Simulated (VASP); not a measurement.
A convergence study with VASP on HgSe (zinc blende): one setting is varied, all else stays as given below, so the limit is that of these other settings. The cell's lengths are 1 % over those of the tabulated start and one atom is moved, so it is off equilibrium.

```xyz
2
Lattice="0.0000 3.0704 3.0704 3.0704 0.0000 3.0704 3.0704 3.0704 0.0000" Properties=species:S:1:pos:R:3 pbc="T T T"
Hg     0.0000     0.0000     0.0000
Se     1.5958     1.5352     1.5352
```

Calculation: PBE GGA, VASP's PBE PAW potentials (set 64) (plane waves; VASP 6.6.1). The tightest run used: 1000 eV cut-off, 8×8×8 Γ-centred mesh, Gaussian smearing of 0.050 eV, potentials Hg Se.

The reference is ENCUT = 1000, which took about 4 core-minutes. Times come from single runs on busy shared machines, so they are rough: good to a factor of about 2.

### Question
Of the settings ENCUT = 150; ENCUT = 200; ENCUT = 250; ENCUT = 300; ENCUT = 350; ENCUT = 400; ENCUT = 450; ENCUT = 500; ENCUT = 550; ENCUT = 600; ENCUT = 650; ENCUT = 700; ENCUT = 750; ENCUT = 800; ENCUT = 850; ENCUT = 1000, which is the lowest that keeps the difference from the reference in the stress, largest component (GPa) within 0.1 from there on, and what does it cost?

### Answer
ENCUT = 400; its cost over the reference is about 1/5.
```
setting       difference in the stress, largest component (GPa)  cost over the reference
------------  -------------------------------------------------  -----------------------
ENCUT = 150                                               96.95               about 1/10
ENCUT = 200                                               10.38               about 1/10
ENCUT = 250                                                0.17                about 1/8
ENCUT = 300                                                0.35                about 1/5
ENCUT = 350                                                0.31                about 1/4
ENCUT = 400                                                0.06                about 1/5
ENCUT = 450                                                0.00                about 1/4
ENCUT = 500                                                0.03                about 1/3
ENCUT = 550                                                0.03                about 1/2
ENCUT = 600                                                0.01     within a factor of 2
ENCUT = 650                                                0.00                about 1/2
ENCUT = 700                                                0.00     within a factor of 2
ENCUT = 750                                                0.00     within a factor of 2
ENCUT = 800                                                0.00     within a factor of 2
ENCUT = 850                                                0.00     within a factor of 2
ENCUT = 1000                                               0.00                reference
```

Left out are rungs that failed or repeat a setting and relaxations that didn't move; long series are thinned to 24 rows.

The compound is HgSe in the zinc blende structure. The cell was not relaxed at this level, it is distorted from the ideal structure.
